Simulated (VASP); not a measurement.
Method: PBE GGA, VASP's PBE PAW potentials (set 64) (plane waves; VASP).

The input files of a VASP run:

KPOINTS:
```
Automatic mesh
0
Gamma
8 8 8
0 0 0
```

### INCAR
```
! general
SYSTEM  = CdSe
PREC    = Accurate
ENCUT   = 500
LREAL   = .FALSE.
LASPH   = .TRUE.

! electronic loop
EDIFF   = 1E-6
NELM    = 100
ALGO    = Normal
LMAXMIX = 4

! smearing
ISMEAR  = 0
SIGMA   = 0.05

! functional
GGA     = PE

! ions
IBRION  = 2
NSW     = 40
ISIF    = 3
EDIFFG  = -0.02
PSTRESS = 450

! output
LWAVE   = .FALSE.
LCHARG  = .FALSE.
```

File POSCAR:
```
CdSe
1
   -0.0000000000     2.7191513887     2.7191513887
    2.7191513887    -0.0000000000     2.7191513887
    2.7191513887     2.7191513887    -0.0000000000
Cd Se
1 1
Direct
  0.0000000000   0.0000000000   0.0000000000
  0.2500000000   0.2500000000   0.2500000000
```

POTCAR, in this order: Cd Se (PBE.64 set). Program: vasp_std.

The run wrote:

### OSZICAR
```
       N       E                     dE             d eps       ncg     rms          rms(c)
DAV:   1     0.116447434545E+03    0.11645E+03   -0.94070E+03   770   0.127E+03
DAV:   2    -0.379241150983E-01   -0.11649E+03   -0.11241E+03   859   0.310E+02
DAV:   3    -0.400938376644E+01   -0.39715E+01   -0.39628E+01   889   0.604E+01
DAV:   4    -0.402486142876E+01   -0.15478E-01   -0.15476E-01   829   0.377E+00
DAV:   5    -0.402493525161E+01   -0.73823E-04   -0.73823E-04   869   0.236E-01    0.143E+01
DAV:   6    -0.364743054982E+01    0.37750E+00   -0.64936E-01  1089   0.142E+01    0.989E+00
DAV:   7    -0.361018170096E+01    0.37249E-01   -0.30831E-01   819   0.486E+00    0.258E+00
DAV:   8    -0.360795358165E+01    0.22281E-02   -0.37008E-02   799   0.321E+00    0.404E-01
DAV:   9    -0.360772836838E+01    0.22521E-03   -0.42572E-03   829   0.934E-01    0.147E-01
DAV:  10    -0.360778006630E+01   -0.51698E-04   -0.21187E-04   829   0.248E-01    0.542E-02
DAV:  11    -0.360780044164E+01   -0.20375E-04   -0.36757E-05   784   0.569E-02    0.150E-02
DAV:  12    -0.360780184644E+01   -0.14048E-05   -0.21340E-06   850   0.158E-02    0.669E-03
DAV:  13    -0.360780193197E+01   -0.85527E-07   -0.48219E-07   552   0.908E-03
   1 F= 0.76857900E+01 E0= 0.76857900E+01  d E =0.768579E+01
```

OUTCAR:
```
------------------------ aborting loop because EDIFF is reached ----------------------------------------
  FORCE on cell =-STRESS in cart. coord.  units (eV):
  Direction    XX          YY          ZZ          XY          YZ          ZX
  --------------------------------------------------------------------------------------
  Total       11.2995001     11.2995001     11.2995001      0.0000000      0.0000000     -0.0000000
  in kB      450.2354174    450.2354174    450.2354174      0.0000000      0.0000000     -0.0000000
  external PRESSURE =       0.2354174 kB  Pullay stress =     450.0000000 kB
  volume of cell :       40.21
      direct lattice vectors                 reciprocal lattice vectors
     0.000000000  2.719151389  2.719151389    -0.183880898  0.183880898  0.183880898
     2.719151389  0.000000000  2.719151389     0.183880898 -0.183880898  0.183880898
     2.719151389  2.719151389  0.000000000     0.183880898  0.183880898 -0.183880898
  FREE ENERGIE OF THE ION-ELECTRON SYSTEM (eV)
  ---------------------------------------------------
  free  energy   TOTEN  =        -3.6078019320 eV

  energy  without entropy=       -3.6078019320  energy(sigma->0) =       -3.60780193
  enthalpy is  TOTEN    =         7.6857899580 eV   P V=       11.2935918900

 reached required accuracy - stopping structural energy minimisation
```
(Selected blocks of OUTCAR.)

The compound is CdSe in the zinc blende structure, whereas wurtzite is the usual form at ambient pressure. It was relaxed first under an external pressure of 45 GPa. Zinc blende is hypothetical there: real CdSe turns to denser, rock-salt-type structures at far lower pressure, which this relaxation can't show, as it keeps the starting symmetry.
